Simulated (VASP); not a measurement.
OSZICAR of a VASP run on V (bcc):

OSZICAR:
```
       N       E                     dE             d eps       ncg     rms          rms(c)
DAV:   1     0.816258327669E+02    0.81626E+02   -0.71755E+03  3300   0.140E+03
DAV:   2    -0.967560882850E+01   -0.91301E+02   -0.89560E+02  3408   0.363E+02
DAV:   3    -0.110169015232E+02   -0.13413E+01   -0.13225E+01  3440   0.522E+01
DAV:   4    -0.110246702728E+02   -0.77687E-02   -0.77671E-02  3346   0.419E+00
DAV:   5    -0.110247635515E+02   -0.93279E-04   -0.93278E-04  3428   0.447E-01    0.218E+01
DAV:   6    -0.964929770378E+01    0.13755E+01   -0.50989E+00  3314   0.348E+01    0.295E+00
DAV:   7    -0.962273674317E+01    0.26561E-01   -0.36575E-02  3348   0.238E+00    0.123E+00
DAV:   8    -0.961362188025E+01    0.91149E-02   -0.78409E-03  3316   0.162E+00    0.120E-01
DAV:   9    -0.961360867528E+01    0.13205E-04   -0.25398E-04  3340   0.266E-01    0.327E-02
DAV:  10    -0.961361572106E+01   -0.70458E-05   -0.99831E-06  3316   0.442E-02    0.133E-03
DAV:  11    -0.961361563785E+01    0.83210E-07   -0.12855E-07  1664   0.517E-03
   1 F= -.88413745E+01 E0= -.88412041E+01  d E =-.884137E+01
```

**Question.** Which electronic solver shows in the log?

**Answer.** It is blocked Davidson (ALGO = Normal, or the opening steps of other solvers). The INCAR had ALGO = Normal.

**Question.** How was spin treated?

**Answer.** Without spin polarisation: there is no mag entry.

**Question.** Can the final energy be trusted as converged?

**Answer.** The run converged. It stopped with EDIFF = 1E-6, NELM = 100, NSW = 40 and EDIFFG = -0.02 after 1 ionic step (PBEsol GGA, plane waves, VASP's PBE PAW potentials (set 64)).

The compound is V in the bcc structure. This run relaxes the cell under an external pressure of 10 GPa (PSTRESS = 100), so F and E0 in the last line are enthalpies: they include the PV term, which the energies in the DAV lines leave out. The run is not spin-polarised, so no magnetic state was tried.
